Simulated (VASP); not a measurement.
Calculation: PBE GGA with spin-orbit coupling, VASP's PBE PAW potentials (set 64) (plane waves; VASP 6.6.1).

VASP ran on this input.

File KPOINTS:
```
Automatic mesh
0
Gamma
7 7 4
0 0 0
```

**INCAR**
```
SYSTEM = Ba(CdSb)2
PREC = Accurate
ENCUT = 400
EDIFF = 1E-6
NELM = 100
ALGO = Normal
LREAL = .FALSE.
LASPH = .TRUE.
ISMEAR = 1
SIGMA = 0.1
GGA = PE
LMAXMIX = 4
LWAVE = .FALSE.
LCHARG = .FALSE.
ISIF = 2
LSORBIT = .TRUE.
MAGMOM = 0 0 0 0 0 0 0 0 0 0 0 0 0 0 0
GGA_COMPAT = .FALSE.
```

**POSCAR**
```
Ba(CdSb)2
16.317740
  0.2960826683   0.0000000000   0.0000000000
 -0.1480413342   0.2564151041   0.0000000000
  0.0000000000   0.0000000000   0.5000000000
Ba Cd Sb
1 2 2
Cartesian
  0.0000000000   0.0000000000   0.0000000000
  0.1480414822   0.0854716159   0.3164200000
 -0.0000001480   0.1709434882   0.1835800000
  0.1480414822   0.0854716159   0.1326950000
 -0.0000001480   0.1709434882   0.3673050000
```

POTCAR, in this order: Ba_sv Cd Sb (PBE.64 set). Program: vasp_ncl.

The run wrote:

OSZICAR:
```
       N       E                     dE             d eps       ncg     rms          rms(c)
DAV:   1     0.285990960470E+03    0.28599E+03   -0.16584E+04  2912   0.121E+03
DAV:   2     0.674802579557E+01   -0.27924E+03   -0.27335E+03  3416   0.311E+02
DAV:   3    -0.151176686547E+02   -0.21866E+02   -0.21678E+02  3460   0.919E+01
DAV:   4    -0.157226372588E+02   -0.60497E+00   -0.60352E+00  4212   0.115E+01
DAV:   5    -0.157352008963E+02   -0.12564E-01   -0.12558E-01  3832   0.164E+00    0.729E+00
DAV:   6    -0.148154366429E+02    0.91976E+00   -0.26655E+00  3344   0.130E+01    0.574E+00
DAV:   7    -0.147855932212E+02    0.29843E-01   -0.65891E-01  3356   0.369E+00    0.328E+00
DAV:   8    -0.147901046855E+02   -0.45115E-02   -0.51736E-02  3440   0.193E+00    0.135E+00
DAV:   9    -0.147916562549E+02   -0.15516E-02   -0.23539E-03  3420   0.300E-01    0.373E-01
DAV:  10    -0.147924385223E+02   -0.78227E-03   -0.15896E-03  3144   0.395E-01    0.873E-02
DAV:  11    -0.147927127343E+02   -0.27421E-03   -0.87223E-04  3328   0.207E-01    0.398E-02
DAV:  12    -0.147927667285E+02   -0.53994E-04   -0.11478E-04  3192   0.504E-02    0.231E-02
DAV:  13    -0.147927800292E+02   -0.13301E-04   -0.35514E-05  3160   0.264E-02    0.859E-03
DAV:  14    -0.147927825539E+02   -0.25247E-05   -0.50213E-06  3072   0.957E-03    0.401E-03
DAV:  15    -0.147927834308E+02   -0.87691E-06   -0.25325E-06  2288   0.751E-03
   1 F= -.14792783E+02 E0= -.14792855E+02  d E =0.214667E-03  mag=     0.0000     0.0000    -0.0000
```

OUTCAR:
```
------------------------ aborting loop because EDIFF is reached ----------------------------------------
  FORCE on cell =-STRESS in cart. coord.  units (eV):
  Direction    XX          YY          ZZ          XY          YZ          ZX
  --------------------------------------------------------------------------------------
  Total        0.7225099      0.7225099      0.2971403      0.0000000      0.0000000      0.0000000
  in kB        7.0185560      7.0185555      2.8864602      0.0000000      0.0000000      0.0000000
  external PRESSURE =       5.6411906 kB  Pullay stress =       0.0000000 kB
  volume of cell :      164.93
      direct lattice vectors                 reciprocal lattice vectors
     4.831400000  0.000000000  0.000000000     0.206979343  0.119499584  0.000000000
    -2.415700000  4.184115000  0.000000000     0.000000000  0.238999167  0.000000000
     0.000000000  0.000000000  8.158870000     0.000000000  0.000000000  0.122565993
 POSITION                                       TOTAL-FORCE (eV/Angst)
 -----------------------------------------------------------------------------------
      0.00000      0.00000      0.00000        -0.000000      0.000000      0.000000
      2.41570      1.39470      5.16326        -0.000000     -0.000000      0.005872
     -0.00000      2.78941      2.99561        -0.000000      0.000000     -0.005872
      2.41570      1.39470      2.16528         0.000000     -0.000000     -0.100602
     -0.00000      2.78941      5.99359         0.000000      0.000000      0.100602
 -----------------------------------------------------------------------------------
    total drift:                                0.000000      0.000000     -0.000000
  FREE ENERGIE OF THE ION-ELECTRON SYSTEM (eV)
  ---------------------------------------------------
  free  energy   TOTEN  =       -14.7927834308 eV

  energy  without entropy=      -14.7929980978  energy(sigma->0) =      -14.79285499

 Ion:    1  E_soc:     -0.3953864

 Ion:    2  E_soc:     -0.0593580

 Ion:    3  E_soc:     -0.0593580

 Ion:    4  E_soc:     -0.1312064

 Ion:    5  E_soc:     -0.1312064
```
(Selected blocks of OUTCAR.)

The structure comes from a computed database's BaCd2Sb2 entry (P-3m1); how it stands against other phases isn't given here. The cell was not relaxed at this level. The run is one of a series of settings (GGA_COMPAT = .FALSE., LSORBIT = .TRUE., MAGMOM = 0 0 0 0 0 0 0 0 0 0 0 0 0 0 0, program vasp_ncl against the base run), some of them coarse on purpose.
